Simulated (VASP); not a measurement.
Level of theory: PBEsol GGA, VASP's PBE PAW potentials (set 64) (plane waves; VASP 6.6.1).

VASP ran on this input.

INCAR:
```
ALGO=Normal
EDIFF=1E-6
ENCUT=300
GGA=PS
ISIF=2
ISMEAR=-1
LASPH=.TRUE.
LCHARG=.FALSE.
LMAXMIX=4
LREAL=.FALSE.
LWAVE=.FALSE.
NELM=100
PREC=Accurate
SIGMA=0.05
SYSTEM=Nb3Sn
```

**KPOINTS**
```
Automatic
0
G
5 5 5
0 0 0
```

**POSCAR**
```
Nb3Sn
1
    5.4193370000     0.0000000000     0.0000000000
    0.0000000000     5.4193370000     0.0000000000
    0.0000000000     0.0000000000     5.4193370000
Nb Sn
6 2
Direct
  0.2500000000   0.0000000000   0.5000000000
  0.7500000000   0.0000000000   0.5000000000
  0.5000000000   0.7500000000   0.0000000000
  0.5000000000   0.2500000000   0.0000000000
  0.0000000000   0.5000000000   0.7500000000
  0.0000000000   0.5000000000   0.2500000000
  0.0000000000   0.0000000000   0.0000000000
  0.5000000000   0.5000000000   0.5000000000
```

POTCAR, in this order: Nb_sv Sn_d (PBE.64 set). Program: vasp_std.

Output of the run:

**OSZICAR**
```
       N       E                     dE             d eps       ncg     rms          rms(c)
DAV:   1     0.130730677941E+04    0.13073E+04   -0.39291E+04  1290   0.156E+03
DAV:   2     0.123497852622E+03   -0.11838E+04   -0.11601E+04  1267   0.601E+02
DAV:   3    -0.571573238731E+02   -0.18066E+03   -0.17338E+03  1716   0.200E+02
DAV:   4    -0.778709776675E+02   -0.20714E+02   -0.20171E+02  1904   0.603E+01
DAV:   5    -0.792940540712E+02   -0.14231E+01   -0.14131E+01  2304   0.143E+01    0.173E+01
DAV:   6    -0.757151647520E+02    0.35789E+01   -0.10169E+01  1688   0.143E+01    0.548E+00
DAV:   7    -0.753504745935E+02    0.36469E+00   -0.19989E+00  1968   0.628E+00    0.247E+00
DAV:   8    -0.753240652333E+02    0.26409E-01   -0.18835E-01  1768   0.216E+00    0.721E-01
DAV:   9    -0.753222407856E+02    0.18244E-02   -0.32190E-02  1800   0.891E-01    0.280E-01
DAV:  10    -0.753222537272E+02   -0.12942E-04   -0.49140E-03  2032   0.370E-01    0.358E-02
DAV:  11    -0.753222493909E+02    0.43364E-05   -0.40864E-04  2064   0.939E-02    0.210E-02
DAV:  12    -0.753222423860E+02    0.70048E-05   -0.26558E-05  1824   0.237E-02    0.340E-03
DAV:  13    -0.753222427371E+02   -0.35104E-06   -0.23803E-06  1176   0.611E-03
   1 F= -.75322243E+02 E0= -.75259993E+02  d E =-.124499E+00
```

OUTCAR:
```
------------------------ aborting loop because EDIFF is reached ----------------------------------------
  FORCE on cell =-STRESS in cart. coord.  units (eV):
  Direction    XX          YY          ZZ          XY          YZ          ZX
  --------------------------------------------------------------------------------------
  Total      -13.8993926    -13.8993926    -13.8993926      0.0000000     -0.0000000     -0.0000000
  in kB     -139.9161770   -139.9161770   -139.9161770      0.0000000     -0.0000000     -0.0000000
  external PRESSURE =    -139.9161770 kB  Pullay stress =       0.0000000 kB
  volume of cell :      159.16
      direct lattice vectors                 reciprocal lattice vectors
     5.419337000  0.000000000  0.000000000     0.184524417  0.000000000  0.000000000
     0.000000000  5.419337000  0.000000000     0.000000000  0.184524417  0.000000000
     0.000000000  0.000000000  5.419337000     0.000000000  0.000000000  0.184524417
 POSITION                                       TOTAL-FORCE (eV/Angst)
 -----------------------------------------------------------------------------------
      1.35483      0.00000      2.70967         0.000000      0.000000     -0.000000
      4.06450      0.00000      2.70967        -0.000000     -0.000000      0.000000
      2.70967      4.06450      0.00000        -0.000000     -0.000000     -0.000000
      2.70967      1.35483      0.00000         0.000000      0.000000     -0.000000
      0.00000      2.70967      4.06450        -0.000000     -0.000000     -0.000000
      0.00000      2.70967      1.35483         0.000000     -0.000000      0.000000
      0.00000      0.00000      0.00000         0.000000      0.000000      0.000000
      2.70967      2.70967      2.70967         0.000000      0.000000      0.000000
 -----------------------------------------------------------------------------------
    total drift:                                0.000000     -0.000000      0.000000
  FREE ENERGIE OF THE ION-ELECTRON SYSTEM (eV)
  ---------------------------------------------------
  free  energy   TOTEN  =       -75.3222427371 eV

  energy  without entropy=      -75.1977441605  energy(sigma->0) =      -75.25999345
```
(Selected blocks of OUTCAR.)

At this cut-off the stress carries a Pulay error, which pulls relaxed volumes low.

The structure is a computed database's Nb3Sn entry (A15 type) with its cell stretched on purpose, which is the main reason for the large negative pressure; how the phase stands against other phases isn't given here. The cell was not relaxed at this level.
